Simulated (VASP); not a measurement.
Computed with PBE GGA + U (Dudarev), VASP's PBE PAW potentials (set 64) (plane waves; VASP).

The input files of a VASP run:

POSCAR:
```
EuO
1
    0.0000000000     2.5700000000     2.5700000000
    2.5700000000     0.0000000000     2.5700000000
    2.5700000000     2.5700000000     0.0000000000
Eu O
1 1
Direct
  0.0000000000   0.0000000000   0.0000000000
  0.5000000000   0.5000000000   0.5000000000
```

### INCAR
```
# general
SYSTEM  =EuO
PREC    =Accurate
ENCUT   =400   # plane-wave cut-off (eV)
LREAL   =.False.   # projection in real space or not
LASPH   =.True.

# electronic loop
EDIFF   =1E-6   # SCF stop (eV)
NELM    =100   # most electronic steps
ALGO    =Normal   # blocked Davidson
LMAXMIX =6   # l cut-off of mixed one-centre charges

# smearing
ISMEAR  =-1
SIGMA   =0.02

# functional
GGA     =PE   # PBE

# spin
ISPIN   =2
MAGMOM  =7.0 0.0

# DFT+U
LDAU    =.True.
LDAUTYPE=2   # Dudarev
LDAUL   =3 -1
LDAUU   =3.0 0
LDAUJ   =0 0

# ions
ISIF    =2   # forces and stress, cell fixed

# output
LWAVE   =.False.
LCHARG  =.False.
LORBIT  =11   # lm-projected
```

File KPOINTS:
```
Automatic mesh
0
Gamma
8 8 8
0 0 0
```

POTCAR, in this order: Eu O (PBE.64 set). Program: vasp_std.

Question: What will the output report for the number of irreducible k-points (NKPTS), largest plane-wave count, number of space-group operations, FFT grid (NGX, NGY, NGZ)?

Answer: 
| Item | Result |
|---|---|
| number of irreducible k-points (NKPTS) | 29 |
| largest plane-wave count | 636 |
| number of space-group operations | 48 |
| FFT grid (NGX, NGY, NGZ) | 24 × 24 × 24 |

The structure is a typed EuO crystal (Fm-3m). The cell was not relaxed at this level. The run is one of a series of settings (LDAU = .TRUE., LDAUJ = 0 0, LDAUL = 3 -1, LDAUTYPE = 2, LDAUU = 3.0 0 against the base run), some of them coarse on purpose.
